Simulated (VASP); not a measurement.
# GaBPN (an interface model) in VASP: notebook

One crystal, GaBPN (an interface model), is run at these levels: LDA; tasks: relaxation of cell and atoms, electrostatic potential.

Everything below comes from runs of VASP 6.6.1. Logs are shortened: lines on timing, memory, paths and dates and some standing lists are left out, and cuts for length are marked.

## 1. Starting point

The cell holds a interface, 32 atoms: a = 3.196 Å, b = 4.520 Å, c = 25.567 Å, α = 90.00°, β = 90.00°, γ = 90.00°.

## 2. Relaxation of cell and atoms, LDA

File INCAR:

```
ALGO     = Fast           # electronic algorithm
EDIFF    = 1E-6           # SCF threshold, eV
EDIFFG   = -0.02          # ionic threshold
ENCUT    = 600            # plane-wave cutoff, eV
GGA      = CA             # functional
IBRION   = 2              # ionic algorithm
ISIF     = 3              # what is computed and relaxed
ISMEAR   = 0              # smearing method
KPAR     = 8            
LASPH    = T              # aspherical terms in the spheres
LATTICE_CONSTRAINTS= .FALSE. .FALSE. .TRUE.
LCHARG   = F              # write CHGCAR
LREAL    = F              # projectors in reciprocal space
LWAVE    = F              # write WAVECAR
NELM     = 60             # most SCF steps
NSW      = 60             # ionic steps
PREC     = Accurate       # precision mode
SIGMA    = 0.05           # smearing width, eV
```

File KPOINTS:

```
k-points
0
Gamma
  7 5 1
```

File POSCAR:

```
GaBPN
1.0
    3.1958207093      0.0000000000      0.0000000000
    0.0000000000      4.5195729900      0.0000000000
    0.0000000000      0.0000000000     25.5668267969
B P Ga N
8 8 8 8
Direct
    0.0000000000      0.0000000000      0.0000000000
    0.5000000000      0.5000000000      0.0628824700
    0.0000000000      0.0000000000      0.1257649401
    0.5000000000      0.5000000000      0.1886474101
    0.0000000000      0.0000000000      0.2515298802
    0.5000000000      0.5000000000      0.3144123502
    0.0000000000      0.0000000000      0.3772948202
    0.5000000000      0.5000000000      0.4401772903
    0.0000000000      0.2500000000      0.0628824700
    0.5000000000      0.7500000000      0.0000000000
    0.0000000000      0.2500000000      0.1886474101
    0.5000000000      0.7500000000      0.1257649401
    0.0000000000      0.2500000000      0.3144123502
    0.5000000000      0.7500000000      0.2515298802
    0.0000000000      0.2500000000      0.4401772903
    0.5000000000      0.7500000000      0.3772948202
    0.0000000000      0.0000000000      0.5030597603
    0.5000000000      0.5000000000      0.5651772903
    0.0000000000      0.0000000000      0.6272948202
    0.5000000000      0.5000000000      0.6894123502
    0.0000000000      0.0000000000      0.7515298802
    0.5000000000      0.5000000000      0.8136474101
    0.0000000000      0.0000000000      0.8757649401
    0.5000000000      0.5000000000      0.9378824700
    0.0000000000      0.2500000000      0.5651772903
    0.5000000000      0.7500000000      0.5030597603
    0.0000000000      0.2500000000      0.6894123502
    0.5000000000      0.7500000000      0.6272948202
    0.0000000000      0.2500000000      0.8136474101
    0.5000000000      0.7500000000      0.7515298802
    0.0000000000      0.2500000000      0.9378824700
    0.5000000000      0.7500000000      0.8757649401
```

Potentials or basis: VASP PAW LDA potentials, release 64 (B, P, Ga_d, N).

Run with:

```bash
> cat potpaw_LDA.64/B/POTCAR potpaw_LDA.64/P/POTCAR potpaw_LDA.64/Ga_d/POTCAR potpaw_LDA.64/N/POTCAR > POTCAR
> mpirun -np 8 vasp_std > vasp.out
```

OUTCAR:

```text
EDIFF = 1E-6
   EDIFFG = -0.02
   ENCUT = 600
   GGA = CA
   IBRION = 2
   ISIF = 3
   ISMEAR = 0
   LASPH = T
   LREAL = F
   NELM = 60
   NSW = 60
   PREC = Accurate

 ion  position               nearest neighbor table
   1  0.000  0.000  0.000-  31 1.95  10 1.96  10 1.96   9 1.97
   2  0.500  0.500  0.063-   9 1.96   9 1.96  10 1.97  12 1.97
   3  0.000  0.000  0.126-  12 1.96  12 1.96  11 1.97   9 1.97
   4  0.500  0.500  0.189-  11 1.96  11 1.96  12 1.97  14 1.97
   5  0.000  0.000  0.252-  14 1.96  14 1.96  13 1.97  11 1.97
   6  0.500  0.500  0.314-  13 1.96  13 1.96  16 1.97  14 1.97
[... 24 lines left out ...]
  31  0.000  0.250  0.938-  23 1.95   1 1.95  24 1.96  24 1.96
  32  0.500  0.750  0.876-  24 1.95  22 1.95  23 1.96  23 1.96

  LATTYP: Found a simple orthorhombic cell.
 ALAT       =     3.1958207093
 B/A-ratio  =     1.4142135624
 C/A-ratio  =     8.0000817075

  Lattice vectors:

 A1 = (   3.1958207093,   0.0000000000,   0.0000000000)
 A2 = (   0.0000000000,   4.5195729900,   0.0000000000)
 A3 = (   0.0000000000,   0.0000000000,  25.5668267969)

Analysis of symmetry for initial positions (statically):
=====================================================================
 Subroutine PRICEL returns:
 Original cell was already a primitive cell.

 Routine SETGRP: Setting up the symmetry group for a
 simple orthorhombic supercell.

 Subroutine GETGRP returns: Found  2 space group operations
 (whereof  2 operations were pure point group operations)
 out of a pool of  8 trial point group operations.

The static configuration has the point symmetry C_1h.

Analysis of symmetry for dynamics (positions and initial velocities):
=====================================================================
 Subroutine PRICEL returns:
 Original cell was already a primitive cell.

 Routine SETGRP: Setting up the symmetry group for a
 simple orthorhombic supercell.

 Subroutine GETGRP returns: Found  2 space group operations
 (whereof  2 operations were pure point group operations)
 out of a pool of  8 trial point group operations.

The dynamic configuration has the point symmetry C_1h.

 Subroutine INISYM returns: Found  2 space group operations
 (whereof  2 operations are pure point group operations),
 and found     1 'primitive' translations

----------------------------------------------------------------------------------------

                                     Primitive cell

  volume of cell :     369.2807

  direct lattice vectors                    reciprocal lattice vectors
     3.195820709  0.000000000  0.000000000     0.312908668  0.000000000  0.000000000
     0.000000000  4.519572990  0.000000000     0.000000000  0.221259841  0.000000000
     0.000000000  0.000000000 25.566826797     0.000000000  0.000000000  0.039113184

  length of vectors
     3.195820709  4.519572990 25.566826797     0.312908668  0.221259841  0.039113184

  position of ions in fractional coordinates (direct lattice)
     0.000000000  0.000000000  0.000000000
     0.500000000  0.500000000  0.062882470
     0.000000000  0.000000000  0.125764940
     0.500000000  0.500000000  0.188647410
     0.000000000  0.000000000  0.251529880
     0.500000000  0.500000000  0.314412350
[... 24 lines left out ...]
     0.000000000  0.250000000  0.937882470
     0.500000000  0.750000000  0.875764940

  ion indices of the primitive-cell ions
   primitive index   ion index
                 1           1
                 2           2
                 3           3
                 4           4
                 5           5
                 6           6
[... 24 lines left out ...]
                31          31
                32          32

----------------------------------------------------------------------------------------

 KPOINTS: k-points

Automatic generation of k-mesh.
 Grid dimensions read from file:
 generate k-points for:    7    5    1

 Generating k-lattice:

  Cartesian coordinates                     Fractional coordinates (reciprocal lattice)
     0.044701238  0.000000000  0.000000000     0.142857143  0.000000000  0.000000000
     0.000000000  0.044251968  0.000000000     0.000000000  0.200000000  0.000000000
     0.000000000  0.000000000  0.039113184     0.000000000  0.000000000  1.000000000

  Length of vectors
     0.044701238  0.044251968  0.039113184

  Shift w.r.t. Gamma in fractional coordinates (k-lattice)
     0.000000000  0.000000000  0.000000000

 Subroutine IBZKPT returns following result:
 ===========================================

 Found     12 irreducible k-points:

 Following reciprocal coordinates:
            Coordinates               Weight
  0.000000  0.000000  0.000000      1.000000
  0.142857  0.000000  0.000000      2.000000
  0.285714  0.000000  0.000000      2.000000
  0.428571  0.000000  0.000000      2.000000
  0.000000  0.200000  0.000000      2.000000
  0.142857  0.200000  0.000000      4.000000
  0.285714  0.200000  0.000000      4.000000
  0.428571  0.200000  0.000000      4.000000
  0.000000  0.400000  0.000000      2.000000
  0.142857  0.400000  0.000000      4.000000
  0.285714  0.400000  0.000000      4.000000
  0.428571  0.400000  0.000000      4.000000
   k-points           NKPTS =     12   k-points in BZ     NKDIM =     12   number of bands    NBANDS=    124
   number of dos      NEDOS =    301   number of ions     NIONS =     32
   total plane-waves  NPLWV = 211680
   dimension x,y,z NGX =    28 NGY =   36 NGZ =  210
   dimension x,y,z NGXF=    56 NGYF=   72 NGZF=  420
   ions per type =               8   8   8   8
   NGX,Y,Z   is equivalent  to a cutoff of  14.57, 13.24, 13.66 a.u.
   NGXF,Y,Z  is equivalent  to a cutoff of  29.13, 26.48, 27.31 a.u.
 SYSTEM =  unknown system
   PREC   = accura    normal or accurate (medium, high low for compatibility)
   ISTART =      0    job   : 0-new  1-cont  2-samecut
   ICHARG =      2    charge: 1-file 2-atom 10-const
   ISPIN  =      1    spin polarized calculation?
   LNONCOLLINEAR =      F non collinear calculations
   LSORBIT =      F    spin-orbit coupling
   LASPH  =      T    aspherical Exc in radial PAW
   ENCUT  =  600.0 eV  44.10 Ry    6.64 a.u.   6.38  9.03 51.06*2*pi/ulx,y,z
   NELM   =     60;   NELMIN=  2; NELMDL= -5     # of ELM steps
   EDIFF  = 0.1E-05   stopping-criterion for ELM
   LREAL  =      F    real-space projection
   EDIFFG = -.2E-01   stopping-criterion for IOM
   NSW    =     60    number of steps for IOM
   IBRION =      2    ionic relax: 0-MD 1-quasi-New 2-CG
   NFREE  =      1    steps in history (QN), initial steepest desc. (CG)
   ISIF   =      3    stress and relaxation
   ISYM   =      2    0-nonsym 1-usesym 2-fastsym
   POTIM  = 0.5000    time-step for ionic-motion
   TEBEG  =    0.0;   TEEND  =   0.0 temperature during run
   PSTRESS=    0.0 pullay stress
   NELECT =     208.0000    total number of electrons
   NUPDOWN=      -1.0000    fix difference up-down
   EMIN   =  10.00;   EMAX   =-10.00  energy-range for DOS
   EFERMI =   0.00;   METHOD = LEGACY
   ISMEAR =     0;   SIGMA  =   0.05  broadening in eV -4-tet -1-fermi 0-gaus
   EFERMI_NEDOS =   21; number of points for ismear=-14 and -15
   IALGO  =     68    algorithm
   IMIX   =      4    mixing-type and parameters
     AMIX     =   0.40;   BMIX     =  1.00
     AMIX_MAG =   1.60;   BMIX_MAG =  1.00
  volume/ion in A,a.u.               =      11.54        77.88
  Fermi-wavevector in a.u.,A,eV,Ry     =   1.352001  2.554912 24.870186  1.827907
  Thomas-Fermi vector in A             =   2.479376
   LORBIT       =      0    0 simple, 1 ext, 2 COOP (PROOUT), +10 PAW based schemes
   GGA     = CA    functional components
   LHFCALC =     F    Hartree Fock is set to
   AEXX    =    0.0000 exact exchange contribution
   IVDW    =     0    specifies the selected vdW correction
   LEPSILON=     F    determine dielectric tensor
   LRPA    =     F    only Hartree local field effects (RPA)
 conjugate gradient relaxation of ions
 non-spin polarized calculation
 RMM-DIIS sequential band-by-band and
 Gauss-broadening in eV      SIGMA  =   0.05
  energy-cutoff  :      600.00
  volume of cell :      369.28
 maximum number of plane-waves:     12382
 NGX is ok and might be reduce to    28
   NGX = 13   NGY = 19   NGZ =103

--------------------------------------- Ionic step        1  -------------------------------------------

 number of electron     208.0000052 magnetization

 Free energy of the ion-electron system (eV)
  ---------------------------------------------------
  ext. energy  EPLUGINS =         0.00000000
  ---------------------------------------------------
  free energy    TOTEN  =      -222.61304129 eV

  energy without entropy =     -222.61304129  energy(sigma->0) =     -222.61304129

------------------------ aborting loop because EDIFF is reached ----------------------------------------

  FORCE on cell =-STRESS in cart. coord.  units (eV):
  Direction    XX          YY          ZZ          XY          YZ          ZX
  --------------------------------------------------------------------------------------
  -------------------------------------------------------------------------------------
  Total      -10.3370525     -4.8445319      0.7812129      0.0000000      0.4474984      0.0000000
  in kB      -44.8487833    -21.0186955      3.3894040      0.0000000      1.9415359      0.0000000
  external PRESSURE =     -20.8260249 kB  Pullay stress =       0.0000000 kB
[... 179 lines left out ...]
  FREE ENERGIE OF THE ION-ELECTRON SYSTEM (eV)
  ---------------------------------------------------
  free  energy   TOTEN  =      -224.5883904408 eV

  energy  without entropy=     -224.5883904408  energy(sigma->0) =     -224.58839044

[... ionic steps 4 to 25 ...]

--------------------------------------- Ionic step       26  -------------------------------------------

 number of electron     208.0000016 magnetization

------------------------ aborting loop because EDIFF is reached ----------------------------------------
[... 127 lines left out ...]
--------------------------------------- Ionic step       28  -------------------------------------------

 number of electron     208.0000015 magnetization

 Free energy of the ion-electron system (eV)
  ---------------------------------------------------
  ext. energy  EPLUGINS =         0.00000000
  ---------------------------------------------------
  free energy    TOTEN  =      -226.07236086 eV

  energy without entropy =     -226.07236086  energy(sigma->0) =     -226.07236086

 E-fermi :   7.4973     XC(G=0): -11.6749

 val. band max:        7.2100682293   @ k =   0.0000   0.0000   0.0000
 cond. band min:       8.0407206442   @ k =   0.0000   0.0000   0.0000
 fundamental gap:      0.8306524149
 Fermi energy:         7.4973398212

 k-point     1 :       0.0000    0.0000    0.0000
  band No.  band energies     occupation
      1     -10.2575      2.00000
      2     -10.1122      2.00000
      3      -9.8647      2.00000
      4      -9.6022      2.00000
      5      -9.4284      2.00000
      6      -9.3381      2.00000
[... 1417 lines left out ...]
    115      11.4055      0.00000
    116      11.4142      0.00000
 [bands above 116 left out]

------------------------ aborting loop because EDIFF is reached ----------------------------------------

  FORCE on cell =-STRESS in cart. coord.  units (eV):
  Direction    XX          YY          ZZ          XY          YZ          ZX
  --------------------------------------------------------------------------------------
  -------------------------------------------------------------------------------------
  Total       -9.1326212     -5.3665981      0.1578434      0.0000000      0.0085891      0.0000000
  in kB      -40.1710573    -23.6057003      0.6942955      0.0000000      0.0377801      0.0000000
  external PRESSURE =     -21.0274874 kB  Pullay stress =       0.0000000 kB
[... 47 lines left out ...]
  FREE ENERGIE OF THE ION-ELECTRON SYSTEM (eV)
  ---------------------------------------------------
  free  energy   TOTEN  =      -226.0723608584 eV

  energy  without entropy=     -226.0723608584  energy(sigma->0) =     -226.07236086

 reached required accuracy - stopping structural energy minimisation
```

Run time: 1.5 h. Hardware: 8 MPI ranks of Intel Xeon Platinum 8488C (Sapphire Rapids), shared host; peak memory 0.75 GiB.

What came out:

| Item | Value |
| --- | --- |
| Free energy | -226.0724 eV |
| Relaxed volume | 11.38 Å³/atom |
| Relaxed cell | a = 3.196 Å, b = 4.520 Å, c = 25.218 Å, α = 90.00°, β = 90.00°, γ = 90.00° |
| Space group after relaxing (to 0.05 Å) | Pmn2_1 (No. 31) |
| Energy gained by relaxing | 108.1 meV/atom |
| Ionic steps | 28 |
| Pressure after relaxing | -2.1 GPa |
| Largest force after relaxing | 0.017 eV/Å |
| Band gap on the k mesh | 0.83 eV, direct |

Forces on the atoms (eV/Å):
```
B    0.000  0.002  0.000
B    0.000  0.005 -0.013
B    0.000  0.005 -0.001
B    0.000 -0.009  0.000
B    0.000 -0.010 -0.004
B    0.000  0.006 -0.002
B    0.000  0.004  0.010
B    0.000  0.001 -0.001
P    0.000  0.011 -0.004
P    0.000  0.014 -0.001
P    0.000  0.006  0.002
P    0.000  0.012 -0.005
P    0.000  0.013  0.000
P    0.000  0.005 -0.007
P    0.000  0.014 -0.001
P    0.000  0.007  0.000
Ga   0.000 -0.003  0.003
Ga   0.000 -0.007 -0.007
Ga   0.000 -0.014 -0.002
Ga   0.000 -0.010  0.006
Ga   0.000 -0.009 -0.004
Ga   0.000 -0.013  0.006
Ga   0.000 -0.010  0.010
Ga   0.000 -0.003 -0.001
N    0.000 -0.004  0.005
N    0.000  0.008  0.010
N    0.000 -0.007  0.010
N    0.000 -0.005  0.016
N    0.000 -0.005 -0.012
N    0.000 -0.007 -0.002
N    0.000  0.008 -0.008
N    0.000 -0.004 -0.001
```

Stress tensor (GPa, compression positive):
```
-4.02  0.00  0.00
 0.00 -2.36  0.00
 0.00  0.00  0.07
```

The path:
```csv
step,energy change (eV),largest force (eV/Å),pressure (GPa),volume (Å³)
1,0.0000,7.2676,-2.08,369.28
2,-0.6992,3.7451,-3.55,369.72
3,-1.9753,2.1010,-3.90,369.48
4,-2.7879,1.0425,-1.91,363.94
5,-2.8488,0.9234,-0.92,362.05
6,-3.0127,0.9983,-1.79,363.94
7,-3.0164,0.8151,-1.70,363.70
8,-3.1284,0.3785,-2.45,364.94
9,-3.1317,0.4003,-2.59,365.19
10,-3.1879,0.2634,-2.05,364.12
11,-3.1923,0.3239,-1.83,363.73
12,-3.2404,0.2475,-1.91,363.90
13,-3.2487,0.3910,-1.94,364.00
14,-3.2897,0.2641,-2.14,364.33
15,-3.3030,0.3798,-2.32,364.62
16,-3.3420,0.2873,-2.16,364.35
17,-3.3658,0.4057,-1.93,363.97
18,-3.4065,0.2268,-2.00,364.10
19,-3.4173,0.2769,-2.04,364.20
20,-3.4470,0.1525,-2.10,364.27
21,-3.4504,0.1893,-2.12,364.30
22,-3.4562,0.1084,-2.15,364.39
23,-3.4568,0.0659,-2.15,364.37
24,-3.4582,0.0522,-2.18,364.39
25,-3.4582,0.0521,-2.18,364.39
26,-3.4589,0.0314,-2.09,364.23
27,-3.4589,0.0325,-2.08,364.21
28,-3.4593,0.0169,-2.10,364.24
```

Final structure:
```
B P Ga N
1.0
     3.19582    0.00000    0.00000
     0.00000    4.51957    0.00000
     0.00000    0.00000   25.21813
B P Ga N
8 8 8 8
Cartesian
  0.0000 0.2086 25.1016
  1.5979 2.4542 1.6433
  0.0000 0.1897 3.1553
  1.5979 2.4529 4.7833
  0.0000 0.1931 6.3301
  1.5979 2.4494 7.9577
  0.0000 0.1944 9.4688
  1.5979 2.4686 11.2270
  0.0000 1.3310 1.5556
  1.5979 3.5998 0.0936
  0.0000 1.3265 4.7472
  1.5979 3.5855 3.2067
  0.0000 1.3258 7.9063
  1.5979 3.5864 6.3663
  0.0000 1.3405 11.0173
  1.5979 3.5912 9.5564
  0.0000 4.3296 12.7094
  1.5979 2.0478 14.2125
  0.0000 4.3123 15.8313
  1.5979 2.0563 17.3642
  0.0000 4.3162 18.9607
  1.5979 2.0529 20.4942
  0.0000 4.3082 22.1138
  1.5979 2.0700 23.6180
  0.0000 0.9355 14.2807
  1.5979 3.1923 12.6102
  0.0000 0.9390 17.3931
  1.5979 3.1946 15.7865
  0.0000 0.9349 20.5388
  1.5979 3.1988 18.9315
  0.0000 0.9322 23.7177
  1.5979 3.1952 22.0456
```

(Continued in part 2 of 2.)
